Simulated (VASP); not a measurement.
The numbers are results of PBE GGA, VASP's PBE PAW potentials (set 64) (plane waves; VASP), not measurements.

The input files of a VASP run:

INCAR:
```
ISIF  =  3   ! ions, shape and volume
EDIFF  =  1E-6   ! SCF stop (eV)
GGA  =  PE   ! PBE
SIGMA  =  0.1
ISMEAR  =  1   ! Methfessel-Paxton
ALGO  =  Normal   ! blocked Davidson
EDIFFG  =  -0.01
IBRION  =  2   ! conjugate gradients
NSW  =  60   ! most ionic steps
LCHARG  =  .FALSE.
ENCUT  =  520
SYSTEM  =  InAs
LASPH  =  .TRUE.   ! aspherical one-centre terms
LWAVE  =  .FALSE.
LMAXMIX  =  4
NELM  =  100   ! most electronic steps
LREAL  =  .FALSE.   ! projection in real space or not
PREC  =  Accurate
```

### KPOINTS
```
kpoints
0
Gamma
  9 9 9
```

POSCAR:
```
InAs
1
   -0.0000000000     3.0945267077     3.0945267077
    3.0945267077    -0.0000000000     3.0945267077
    3.0945267077     3.0945267077    -0.0000000000
In As
1 1
Direct
  0.0000000000   0.0000000000   0.0000000000
  0.2500000000   0.2500000000   0.2500000000
```

POTCAR, in this order: In_d As (PBE.64 set). Program: vasp_std.

The run wrote:

File OSZICAR:
```
       N       E                     dE             d eps       ncg     rms          rms(c)
DAV:   1     0.115156794396E+03    0.11516E+03   -0.84936E+03   910   0.144E+03
DAV:   2     0.698663823502E+00   -0.11446E+03   -0.11077E+03   950   0.330E+02
DAV:   3    -0.772970815945E+01   -0.84284E+01   -0.83623E+01  1170   0.923E+01
DAV:   4    -0.796346092233E+01   -0.23375E+00   -0.23361E+00  1048   0.175E+01
DAV:   5    -0.797284450664E+01   -0.93836E-02   -0.93831E-02  1320   0.304E+00    0.405E+00
DAV:   6    -0.773488096057E+01    0.23796E+00   -0.44391E-01  1345   0.117E+01    0.228E+00
DAV:   7    -0.771611722256E+01    0.18764E-01   -0.12805E-01  1281   0.326E+00    0.687E-01
DAV:   8    -0.771727252410E+01   -0.11553E-02   -0.12068E-02  1080   0.157E+00    0.174E-01
DAV:   9    -0.771796292096E+01   -0.69040E-03   -0.13051E-03  1120   0.463E-01    0.109E-01
DAV:  10    -0.771807230551E+01   -0.10938E-03   -0.16179E-04  1238   0.152E-01    0.734E-02
DAV:  11    -0.771811759509E+01   -0.45290E-04   -0.14377E-04   995   0.122E-01    0.523E-02
DAV:  12    -0.771811910065E+01   -0.15056E-05   -0.88570E-06  1015   0.260E-02    0.165E-02
DAV:  13    -0.771811930853E+01   -0.20788E-06   -0.16433E-06   932   0.858E-03
   1 F= -.77181193E+01 E0= -.77182282E+01  d E =-.771812E+01
```

**OUTCAR**
```
------------------------ aborting loop because EDIFF is reached ----------------------------------------
  FORCE on cell =-STRESS in cart. coord.  units (eV):
  Direction    XX          YY          ZZ          XY          YZ          ZX
  --------------------------------------------------------------------------------------
  Total       -0.0050275     -0.0050275     -0.0050275     -0.0000000     -0.0000000      0.0000000
  in kB       -0.1359090     -0.1359090     -0.1359090     -0.0000000     -0.0000000      0.0000000
  external PRESSURE =      -0.1359090 kB  Pullay stress =       0.0000000 kB
  volume of cell :       59.27
      direct lattice vectors                 reciprocal lattice vectors
     0.000000000  3.094526708  3.094526708    -0.161575597  0.161575597  0.161575597
     3.094526708  0.000000000  3.094526708     0.161575597 -0.161575597  0.161575597
     3.094526708  3.094526708  0.000000000     0.161575597  0.161575597 -0.161575597
  FREE ENERGIE OF THE ION-ELECTRON SYSTEM (eV)
  ---------------------------------------------------
  free  energy   TOTEN  =        -7.7181193085 eV

  energy  without entropy=       -7.7184460316  energy(sigma->0) =       -7.71822822

 reached required accuracy - stopping structural energy minimisation
```
(Selected blocks of OUTCAR.)

**OUTCAR**
```
 val. band max:        3.6920733388   @ k =   0.1111   0.0000   0.0000

 cond. band min:       3.8300698997   @ k =   0.0000   0.0000   0.0000


 Fermi energy:         3.8153232043

 k-point     1 :       0.0000    0.0000    0.0000
  band No.  band energies     occupation
      1     -10.4358      2.00000
      2     -10.4358      2.00000
      3     -10.4358      2.00000
      4     -10.3364      2.00000
      5     -10.3364      2.00000
      6      -7.6043      2.00000
      7       3.2814      2.00000
      8       3.8301      0.75339
      9       3.8301      0.75339
     10       3.8301      0.75339
     11       7.7022      0.00000
     12       7.7022      0.00000
     13       7.7022      0.00000

 k-point     2 :       0.1111    0.0000    0.0000
  band No.  band energies     occupation
      1     -10.4473      2.00000
      2     -10.4321      2.00000
      3     -10.4321      2.00000
      4     -10.3364      2.00000
      5     -10.3364      2.00000
      6      -7.4918      2.00000
      7       2.0769      2.00000
      8       3.6921      2.07090
      9       3.6921      2.07090
     10       4.6435     -0.00000
     11       7.7629      0.00000
     12       7.9105      0.00000
     13       7.9105      0.00000

 k-point     3 :       0.2222    0.0000    0.0000
  band No.  band energies     occupation
      1     -10.4757      2.00000
      2     -10.4236      2.00000
      3     -10.4236      2.00000
      4     -10.3358      2.00000
      5     -10.3358      2.00000
      6      -7.1780      2.00000
      7       0.5970      2.00000
      8       3.3954      2.00000
      9       3.3954      2.00000
     10       4.9209     -0.00000
     11       8.2974      0.00000
     12       8.2974      0.00000
     13       8.4844      0.00000

 k-point     4 :       0.3333    0.0000    0.0000
  band No.  band energies     occupation
      1     -10.5062      2.00000
      2     -10.4156      2.00000
      3     -10.4156      2.00000
...
```

Unless said otherwise, spin-orbit coupling is left out, though it shifts the bands of the heavy elements here.

The compound is InAs in the zinc blende structure. It was relaxed first, which changed the volume by +7 %. The start is the result of an earlier pass. The band edges printed above don't mark a real gap: the threefold level at Γ is partly filled, with the s-like conduction level below it, so PBE makes InAs a zero-gap metal here, though the real crystal is a semiconductor.
